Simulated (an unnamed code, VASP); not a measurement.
**PbO: VASP beside the unnamed code**

One calculation is typed for both programs; each brings its own data sets and cutoff. How far apart do they land? The cell is generated by rule, not measured, and may not be a known phase. The cell is taken from a series of runs on this material, whose earlier steps may have relaxed or scaled it; both programs get it as it stands.

Program: the unnamed code. Level of theory: plane waves, with VASP 6.6.1 beside it; relaxation of cell and atoms at LDA. Results are calculated unless marked as measured.

The structure was built from a prototype and need not be the compound's stable phase.

## (1) The structure

It takes space group Cmmm (No. 65, orthorhombic). The conventional cell has a = 6.249 Å, b = 6.497 Å, c = 3.091 Å, α = 90.00°, β = 90.00°, γ = 90.00°. Pb has 4 O at 2.53 Å nearest. Nearest to O lie 4 Pb at 2.53 Å. Farther neighbours and most contacts between anions are not listed.

## (2) VASP: relaxation of cell and atoms, LDA

The relaxed volume is the usual yardstick between codes: its relative difference is about their pressure difference at one cell divided by the bulk modulus.

Lines of VASP's logs that name or quote its potential files are left out.

Input file INCAR:

```
SYSTEM = PbO
PREC = Accurate
ENCUT = 600
EDIFF = 1E-07
NELM = 120
ISMEAR = 0
SIGMA = 0.01
LREAL = .FALSE.
ALGO = Normal
GGA = CA
NBANDS = 26
LORBIT = 11
LWAVE = .FALSE.
LCHARG = .FALSE.
ISIF = 3
IBRION = 2
NSW = 80
EDIFFG = -0.005
LASPH = .TRUE.
GGA_COMPAT = .FALSE.
NELMIN = 4
KPAR = 2
```

Input file POSCAR:

```
PbO
1.0
    3.1243610000     -3.2484770000      0.0000000000
    3.1243610000      3.2484770000      0.0000000000
    0.0000000000      0.0000000000      3.0907510000
Pb O
2 2
Direct
    0.2400930942      0.2400930942      0.0000000000
    0.7599070658      0.7599070658      0.0000000000
    0.2051893857      0.7948106143      0.5000001618
    0.7948106143      0.2051893857      0.5000001618
```

Input file KPOINTS:

```
Automatic mesh
0
Gamma
10 10 14
0 0 0
```

The projector-augmented-wave data sets are Pb_d and O (LDA family, release 64).

On the command line:

```
$ mpirun -np 2 vasp_std
```

Numbers of over 12 decimals in the logs are rounded to 6 here.

The log of the run:

```text
[banner, memory and clock lines left out]
running    2 mpi-ranks, on    1 nodes
 distrk:  each k-point on    1 cores,    2 groups
 distr:  one band on    1 cores,    1 groups

 POSCAR found type information on POSCAR PbO
 POSCAR found :  2 types and       4 ions
 LDA part: xc-table for (Slater(with rela. corr.)+CA(PZ))
 , standard interpolation
 POSCAR, INCAR and KPOINTS ok, starting setup
 FFT: planning ... GRIDC
 FFT: planning ... GRID_SOFT
 FFT: planning ... GRID
 WAVECAR not read
 entering main loop
       N       E                     dE             d eps       ncg     rms          rms(c)
DAV:   1     0.496026004477E+03    0.49603E+03   -0.22472E+04 12898   0.219E+03
DAV:   2     0.370005883345E+02   -0.45903E+03   -0.44604E+03 13384   0.519E+02
DAV:   3    -0.240172208572E+02   -0.61018E+02   -0.58956E+02 16218   0.202E+02
DAV:   4    -0.266774724318E+02   -0.26603E+01   -0.26490E+01 15288   0.430E+01
DAV:   5    -0.267486473529E+02   -0.71175E-01   -0.71150E-01 15652   0.730E+00    0.114E+01
DAV:   6    -0.231856964162E+02    0.35630E+01   -0.25854E+01 19670   0.392E+01    0.646E+00
DAV:   7    -0.227114645003E+02    0.47423E+00   -0.35231E+00 17680   0.145E+01    0.216E+00
DAV:   8    -0.226679894250E+02    0.43475E-01   -0.78863E-01 14684   0.629E+00    0.121E+00
DAV:   9    -0.226502492539E+02    0.17740E-01   -0.72052E-02 14446   0.174E+00    0.202E-01
DAV:  10    -0.226504711589E+02   -0.22190E-03   -0.55940E-03 17342   0.698E-01    0.113E-01
DAV:  11    -0.226503088224E+02    0.16234E-03   -0.94390E-04 15026   0.215E-01    0.221E-02
DAV:  12    -0.226503071626E+02    0.16598E-05   -0.29915E-05 14458   0.390E-02    0.482E-03
DAV:  13    -0.226503068680E+02    0.29453E-06   -0.24452E-06 18636   0.219E-02    0.125E-03
DAV:  14    -0.226503068497E+02    0.18346E-07   -0.30454E-07  9024   0.861E-03
   1 F= -.22650307E+02 E0= -.22650302E+02  d E =-.226503E+02
[...]
2 F= -.22650415E+02 E0= -.22650412E+02  d E =-.107746E-03
[...]
3 F= -.22650470E+02 E0= -.22650467E+02  d E =-.163452E-03
[...]
4 F= -.22650471E+02 E0= -.22650468E+02  d E =-.163929E-03
[...]
5 F= -.22650501E+02 E0= -.22650499E+02  d E =-.299074E-04
[...]
6 F= -.22650529E+02 E0= -.22650527E+02  d E =-.578774E-04
[...]
7 F= -.22650507E+02 E0= -.22650506E+02  d E =-.366291E-04
 curvature:  -0.87 expect dE=-0.145E-04 dE for cont linesearch -0.102E-06
 trial: gam= 0.45223 g(F)=  0.224E-05 g(S)=  0.144E-04 ort =-0.237E-05 (trialstep = 0.108E+01)
 search vector abs. value=  0.243E-04
 bond charge predicted
       N       E                     dE             d eps       ncg     rms          rms(c)
DAV:   1    -0.226505428772E+02   -0.35458E-04   -0.76540E-03 13532   0.566E-01    0.305E-02
DAV:   2    -0.226505505763E+02   -0.76991E-05   -0.33257E-04 17192   0.170E-01    0.173E-02
DAV:   3    -0.226505402592E+02    0.10317E-04   -0.19761E-05 17424   0.502E-02    0.378E-03
DAV:   4    -0.226505401079E+02    0.15123E-06   -0.35444E-06 17664   0.168E-02    0.125E-03
DAV:   5    -0.226505401037E+02    0.42101E-08   -0.16175E-07  8696   0.386E-03
   8 F= -.22650540E+02 E0= -.22650539E+02  d E =-.326961E-04
 trial-energy change:   -0.000033  1 .order   -0.000010   -0.000017   -0.000003
 step:   1.0988(harm=  1.3402)  dis= 0.00062  next Energy=   -22.650540 (dE=-0.327E-04)
 reached required accuracy - stopping structural energy minimisation
```

OUTCAR, selected parts (step 2):

```text
ion  position               nearest neighbor table
   1  0.240  0.240  0.000-   3 2.53   4 2.53   3 2.53   4 2.53   4 2.95   3 2.95   3 2.95   4 2.95
                             2 3.00   2 3.25   2 3.25   2 3.25
   2  0.760  0.760  0.000-   3 2.53   4 2.53   3 2.53   4 2.53   4 2.95   3 2.95   3 2.95   4 2.95
                             1 3.00   1 3.25   1 3.25   1 3.25
   3  0.205  0.795  0.500-   2 2.53   1 2.53   2 2.53   1 2.53   1 2.95   1 2.95   2 2.95   2 2.95

  LATTYP: Found a base centered orthorhombic cell.
 ALAT       =     6.2487220000
 B/A-ratio  =     1.0397252430
 C/A-ratio  =     0.4946213002

 Subroutine GETGRP returns: Found  8 space group operations
 (whereof  8 operations were pure point group operations)

The static configuration has the point symmetry D_2h.

 Found    248 irreducible k-points:

   k-points           NKPTS =    248   k-points in BZ     NKDIM =    248   number of bands    NBANDS=     26

   dimension x,y,z NGX =    36 NGY =   36 NGZ =   28
   dimension x,y,z NGXF=    72 NGYF=   72 NGZF=   56

   ENCUT  =  600.0 eV  44.10 Ry    6.64 a.u.   9.00  9.00  6.17*2*pi/ulx,y,z

   NELECT =      40.0000    total number of electrons

 k-points in reciprocal lattice and weights: Automatic mesh
   0.00000000  0.00000000  0.00000000       0.001
   0.10000000  0.00000000  0.00000000       0.003
   0.20000000  0.00000000  0.00000000       0.003
   0.30000000  0.00000000  0.00000000       0.003
   0.40000000 -0.00000000  0.00000000       0.003
   0.50000000  0.00000000  0.00000000       0.001
   0.10000000  0.10000000  0.00000000       0.001
   0.20000000  0.10000000  0.00000000       0.003
   0.30000000  0.10000000  0.00000000       0.003
[...]
-0.40000000  0.40000000  0.50000000       0.001
   0.50000000  0.50000000  0.50000000       0.001

 average (electrostatic) potential at core
       1 -89.4358       2 -89.4358       3 -67.8392       4 -67.8392

 E-fermi :   7.3133

 k-point     1 :       0.0000    0.0000    0.0000
  band No.  band energies     occupation
    ...
     16       2.4216      2.00000
     17       5.2535      2.00000
     18       5.4144      2.00000
     19       5.6453      2.00000
     20       6.1398      2.00000
     21      10.7555      0.00000
     22      11.4534      0.00000
     23      15.0878      0.00000
     24      16.4442      0.00000
     25      16.6138      0.00000
    ...

 k-point     2 :       0.1000    0.0000    0.0000
  band No.  band energies     occupation
    ...
     16       2.9154      2.00000
     17       5.2847      2.00000
     18       5.4148      2.00000
     19       5.7071      2.00000
     20       6.1402      2.00000
     21      10.7376      0.00000
     22      11.3913      0.00000
     23      14.7165      0.00000
     24      15.7480      0.00000
     25      16.5775      0.00000
    ...

 k-point     3 :       0.2000    0.0000    0.0000
  band No.  band energies     occupation
    ...
     16       3.8774      2.00000
     17       5.2794      2.00000
     18       5.3707      2.00000
     19       6.0253      2.00000
     20       6.1377      2.00000
     21      10.6200      0.00000
     22      11.3082      0.00000
     23      13.9584      0.00000
     24      14.7127      0.00000
     25      16.4786      0.00000
    ...

  Total       -0.0055430     -0.0116787      0.0079805      0.0000000      0.0000000      0.0000000
  in kB       -0.1414310     -0.2979824      0.2036225      0.0000000      0.0000000      0.0000000
  external PRESSURE =      -0.0785970 kB  Pullay stress =       0.0000000 kB

  energy-cutoff  :      600.00
  volume of cell :       62.79
      direct lattice vectors                 reciprocal lattice vectors
     3.125079537 -3.250942032  0.000000000     0.159995928 -0.153801574  0.000000000
     3.125079537  3.250942032  0.000000000     0.159995928  0.153801574  0.000000000
     0.000000000  0.000000000  3.090385948     0.000000000  0.000000000  0.323584179

 POSITION                                       TOTAL-FORCE (eV/Angst)
 -----------------------------------------------------------------------------------
      1.50414      0.00000      0.00000        -0.001558      0.000000      0.000000
      4.74602      0.00000      0.00000         0.001558      0.000000      0.000000
      3.12508      1.91581      1.54519         0.000000     -0.002586      0.000000
      3.12508     -1.91581      1.54519         0.000000      0.002586      0.000000
 -----------------------------------------------------------------------------------
    total drift:                               -0.000667     -0.000000     -0.001145

  FREE ENERGIE OF THE ION-ELECTRON SYSTEM (eV)
  ---------------------------------------------------
  free  energy   TOTEN  =       -22.6505401037 eV

  energy  without entropy=      -22.6505371279  energy(sigma->0) =      -22.65053862

 reached required accuracy - stopping structural energy minimisation

 total charge
# of ion       s       p       d       tot
------------------------------------------
    1        1.472   0.550   9.864  11.886
    2        1.472   0.550   9.864  11.886
    3        1.572   3.285   0.000   4.857
    4        1.572   3.285   0.000   4.857
--------------------------------------------------
tot          6.088   7.670  19.728  33.486

[... 3 further parts left out ...]
```

The run keeps the 8 symmetry operations of its start, so it cannot find a distortion of lower symmetry.

## (3) the unnamed code: relaxation of cell and atoms, LDA

The unnamed code runs on its default PAW (the set named soft_2) files.

The same cell, functional (in two slightly different forms) and mesh now go to the unnamed code, which takes its cutoff from its data sets.

Input file input.yaml:

```yaml
crystal:
  lattice:
    - [3.124361367, -3.2484773585, 0.0]
    - [3.124361367, 3.2484773585, 0.0]
    - [0.0, 0.0, 3.090751114]
  atoms:
    - { symbol: Pb, position: [0.2400930003, 0.2400930003, 0.0] }
    - { symbol: Pb, position: [0.7599069997, 0.7599069997, 0.0] }
    - { symbol: O, position: [0.2051894475, 0.7948105525, 0.5] }
    - { symbol: O, position: [0.7948105525, 0.2051894475, 0.5] }
kpoints:
  mp_grid: { grid: [10, 10, 14] }
hamiltonian:
  xc: lda
scf:
  occupations: { method: fixed }
output:
  forces: true
  stress: true
  eigenvalues: true
relax:
  adjacent_minimum: "off"
  f_tol: 0.001
  max_steps: 60
  cell: { stress_tol: 0.01 }
```

On the command line:

```
$ dft run input.yaml --threads 4 --pin off --max-ram 7168MiB --backend cpu --events-out ev --progress --plain --runs-dir out
```

The log of the run:

```text
Engine: dft, aarch64-unknown-linux-gnu
Pseudopotentials: kind: paw
Pseudopotential: Pb, paw, valence charge 14, recommended cutoff 420 eV (normal), Pb.paw
Pseudopotential: O, paw, valence charge 6, recommended cutoff 420 eV (normal), O.paw
Functional definition: SPW92
  exchange = slater_x
  correlation = pw_c
Crystal: 4 atoms, lattice volume = 62.739 Å³
Basis set: ecut = 420 eV, 1227 PW (Γ)
Bands: 24, of which v1, the nominal top of the filled ones, is band 20 counted from 1 (19 counted from 0)
Symmetry: 8 space group operations
Space group: Cmmm (ITA 65), of the structure as read, at distance tolerance 4.0e-5 Å
k-points: 248 of 1400
Non-local potential: Pb, projectors of the file, l = 0: 2, l = 1: 2, l = 2: 2, l = 3: 2
Non-local potential: O, projectors of the file, l = 0: 2, l = 1: 2, l = 2: 1
PAW form: soft (Blöchl's): semilocal exchange-correlation on the pseudo side does not see the compensation charge
PAW frozen core: Pb, regenerated for the run's functional, and the local potential with it (the file was generated under x = pbe(κ = 0.804, μ = 0.219515), c = pbe(β = 0.066725))
PAW frozen core: O, regenerated for the run's functional, and the local potential with it (the file was generated under x = pbe(κ = 0.804, μ = 0.219515), c = pbe(β = 0.066725))
PAW one-centre angular grid: Pb, 590 points (default); XC on 64 Gauss nodes
PAW one-centre angular grid: O, 110 points (default); XC on 64 Gauss nodes
Initial density: superposition of atomic densities (neutral atoms: chi_scale 0, normalization atom), corrected by the library's trained network
Initial wavefunctions: pseudopotential atomic-orbital guess
Functional: x = slater, c = lda
SCF iter   1: F=—  HF=-24312.848970 eV  |F-HF|=—  |Δ(HF+E_count)|=         —  Δρ=1.56e-2  dr2=1.51e-1  ethr=1.77e-3  ⟨swp⟩=5.0  Hψ=23115  notcnv=0  defer=449
preconditioner: auto → Resta (q_TF=auto, 2.531 Å⁻¹)  ε∞=4.9  [insulator: Δε(μ)=0.107 eV  Ē_g=15.048 eV  n_scr=18 (ndim 8)  ℏωp=29.6 eV  f_vac=0.000  ε∞_Penn≈4.9]
SCF iter   2: F=—  HF=-24312.822679 eV  |F-HF|=—  |Δ(HF+E_count)|=   2.63e-2  Δρ=7.45e-3  dr2=2.49e-2  ethr=3.79e-4  ⟨swp⟩=2.0  Hψ=9784  notcnv=0  defer=471
SCF iter   3: F=—  HF=-24312.817374 eV  |F-HF|=—  |Δ(HF+E_count)|=   5.30e-3  Δρ=2.03e-3  dr2=1.80e-3  ethr=6.21e-5  ⟨swp⟩=2.1  Hψ=8385  notcnv=0  defer=491
SCF iter   4: F=—  HF=-24312.816696 eV  |F-HF|=—  |Δ(HF+E_count)|=   6.79e-4  Δρ=2.87e-4  dr2=4.37e-5  ethr=4.50e-6  ⟨swp⟩=2.2  Hψ=11041  notcnv=0  defer=496
SCF iter   5: F=—  HF=-24312.816685 eV  |F-HF|=—  |Δ(HF+E_count)|=   1.13e-5  Δρ=4.49e-5  dr2=1.51e-6  ethr=1.09e-7  ⟨swp⟩=2.0  Hψ=7860  notcnv=0  defer=417
SCF iter   6: F=-24312.816684 eV  HF=-24312.816684 eV  |F-HF|=2.66e-8  |Δ(HF+E_count)|=   4.43e-7  Δρ=1.16e-5  dr2=7.95e-8  ethr=2.50e-10  ⟨swp⟩=9.6  Hψ=37590  notcnv=0
SCF 1 converged in 6 iterations: F = -24312.816684 eV  dr2 = 7.95e-8
  greatest PAW one-centre occupation: 0.982 electrons in one spin orbital (limit 2), on the Pb atom at site 1 (counted from 0), in its partial waves of l = 2
relax step   1: F+E_penalty+E_count = -24312.81668406 eV  Δ(F+E_penalty+E_count) = +0.000e0 eV  max|allowed force component| = 4.846e-4 eV/Å  Δτ_max = 0.0000 Å  P = +0.007 GPa  Ω = 62.739 Å³  (6 SCF iters, dr2 threshold 1.00e-7 eV, accepted)
[...]
relax step   2: F+E_penalty+E_count = -24312.81657009 eV  Δ(F+E_penalty+E_count) = +1.140e-4 eV  max|allowed force component| = 6.315e-3 eV/Å  Δτ_max = 0.0006 Å  P = -0.031 GPa  Ω = 62.768 Å³  energy of the carried Pulay correction = -1.035e-4 eV  (5 SCF iters, dr2 threshold 5.84e-9 eV, rejected (line search))
[...]
relax step   3: F+E_penalty+E_count = -24312.81663467 eV  Δ(F+E_penalty+E_count) = +4.939e-5 eV  max|allowed force component| = 1.689e-3 eV/Å  Δτ_max = 0.0006 Å  P = -0.005 GPa  Ω = 62.755 Å³  energy of the carried Pulay correction = -5.654e-5 eV  (7 SCF iters, accepted)
[...]
relax step   4: F+E_penalty+E_count = -24312.81666799 eV  Δ(F+E_penalty+E_count) = -3.332e-5 eV  max|allowed force component| = 1.146e-3 eV/Å  Δτ_max = 0.0003 Å  P = +0.024 GPa  Ω = 62.745 Å³  energy of the carried Pulay correction = -2.303e-5 eV  (5 SCF iters, dr2 threshold 1.78e-10 eV, rejected (line search))
[...]
relax step   5: F+E_penalty+E_count = -24312.81663355 eV  Δ(F+E_penalty+E_count) = +1.122e-6 eV  max|allowed force component| = 8.330e-4 eV/Å  Δτ_max = 0.0002 Å  P = +0.000 GPa  Ω = 62.755 Å³  energy of the carried Pulay correction = -5.826e-5 eV  (6 SCF iters, accepted)
[...]
relax step   6: F+E_penalty+E_count = -24312.81668365 eV  Δ(F+E_penalty+E_count) = -5.010e-5 eV  max|allowed force component| = 8.491e-4 eV/Å  Δτ_max = 0.0000 Å  P = +0.002 GPa  Ω = 62.755 Å³  stress off target by 5.61e-3 GPa  SCF on the basis re-selected at this cell (its energy is not comparable with the rows above)  (5 SCF iters)
basis re-selected at this cell: Δ(F+E_penalty+E_count) = -5.010e-5 eV, ΔP = +0.001 GPa vs the last step (what re-selecting the basis moved, of the pressure what is left beyond the Pulay correction that the steps carried, after the strain that the cell walked since its last selection, with what the two solves' SCF thresholds leave and, on support functions, any second-order correction that the steps lacked; it is no m [...]
SCF converged after 5 iterations
Free energy (F): -24312.816684 eV
Harris-Foulkes:  -24312.816684 eV  (|F-HF|=0.00e0)
Internal energy: -24312.816684 eV  (E = F + TS)
E sigma→0 (E₀):  -24312.816684 eV
Fermi energy:    11.654680 eV
--- Per-component energies (eV) ---
  E_band       = 12.060600
  E_kinetic    = 923.340638
  E_local      = -2250.898745  (includes V_loc(G=0)·N_el)
  E_nonlocal   = 808.660333
  E_hartree    = 862.631377
  E_xc         = -585.800437
  E_vxc        = -456.466891  (∫ρ·V_xc dr)
  E_paw        = -20493.754310  (= ΣΔE_a)
  E_vpaw       = -737.842336  (= ΣTr[D̂ρ^β])
  E_aug_tail   = 0.004852  (compensation charges beyond the density's cutoff)
  E_ewald      = -3577.038807
  E_core_change = 0.038416  (= ΣΔE_core)
  E_smearing   = -0.000000  (= −TS)
  E_closure    = 0.000000  (closes the sum)
  Σ components = -24312.816684   (vs F -24312.816684, Δ=0.00e0)
--- Forces (eV/Å), atoms counted from 1 ---
  atom   1  Pb    -0.00027924     0.00000000     0.00000000
  atom   2  Pb     0.00027924    -0.00000000    -0.00000000
  atom   3  O      0.00000000     0.00084909     0.00000000
  atom   4  O      0.00000000    -0.00084909    -0.00000000
  max |Σ_I F_I| component: 1.38e-17 eV/Å
--- Stress (GPa, compression-positive) ---
        0.000025      -0.000000      -0.000000
       -0.000000       0.005613       0.000000
       -0.000000       0.000000      -0.000957
  P = ⅓ Tr σ = 0.0016 GPa (0.016 kbar)
--- Band table (eV; the first three rows and the last of 248) ---
  k-point 0: bands = [... 16 lower, 9.4681, 9.6413, 9.8650, 10.3578, 14.9742, 15.6749, 19.3028, 20.6640]
  k-point 1: bands = [... 16 lower, 9.4496, 9.6824, 9.9002, 10.2727, 14.9299, 15.5569, 19.3103, 19.7140]
  k-point 2: bands = [... 16 lower, 9.4138, 9.7904, 9.9952, 10.0532, 14.7804, 15.2139, 18.0961, 19.3135]
  k-point 247: bands = [... 16 lower, 6.7138, 7.4242, 10.2905, 10.4818, 14.8436, 15.5090, 15.6347, 15.7263]
--- Relaxed structure (5 steps of the walk, 3 accepted, 1 SCFs on fresh bases) ---
  F+E_penalty+E_count = -24312.81668365 eV   max|allowed force component| = 8.491e-4 eV/Å   (the final SCF, on the basis selected at the relaxed cell)
  cell:  # Å, volume = 62.7555 Å³
    - [3.124632, -3.249918, 0]
    - [3.124632, 3.249918, 0]
    - [0.0, 0, 3.089941]
  atoms:
    - { symbol: Pb, position: [0.240053, 0.240053, 0] }
    - { symbol: Pb, position: [0.759947, 0.759947, 0] }
    - { symbol: O, position: [0.205071, 0.794929, 0.5] }
    - { symbol: O, position: [0.794929, 0.205071, 0.5] }
```

Run time: 27 s. Hardware: 4 threads of Arm Neoverse V2, shared host; peak memory 0.6 GiB.

Reading the cycles: dr2 is the Hartree energy of the density residual (eV), the measure of convergence; HF is the Harris–Foulkes estimate of the energy, which meets the free energy F at convergence.

## (4) Side by side

Known differences besides the PAW data sets themselves: the two LDA forms differ slightly; fixed occupations in the unnamed code, narrow Gaussian smearing in VASP; the cutoff is 420 eV in the unnamed code and 600 eV in VASP; the unnamed code makes its cores anew for this functional, VASP keeps those of its LDA data sets; the unnamed code adds a Pulay correction to the stress that steers its cell, VASP none. Total energies have different zeros and are not compared.

The two programs side by side:

```tsv
quantity	unnamed code	VASP	difference
volume (Å³)	62.76	62.79	-0.06 %
edge a after relaxation, in the typed setting (Å)	4.508	4.509	-0.02 %
edge c after relaxation, in the typed setting (Å)	3.090	3.090	-0.02 %
```

## (5) Outcome

```json
{"difference in volume (relaxation of cell and atoms, LDA)": "-0.060 %"}
```

In words: The difference in volume is -0.060 % (relaxation of cell and atoms, LDA), within the 1.2 % picked in this series as the mark of a large difference, as far as the stopping tolerances let one tell. Differences of this kind measure data sets and numerical settings, not the functional's error against experiment.

[Lines on the potential files, build, host, timing and source positions are cut from VASP's logs without a mark.]

[Logs are printed without paths, hosts, clocks, repeated set-up lines and the standing remarks that a program may print on its own settings, such as how far it seeks lower states.]

[Hosts, paths, dates, database ids (printed as entryN), source tags and the programs' standing remarks are cut or masked in the printed files.]
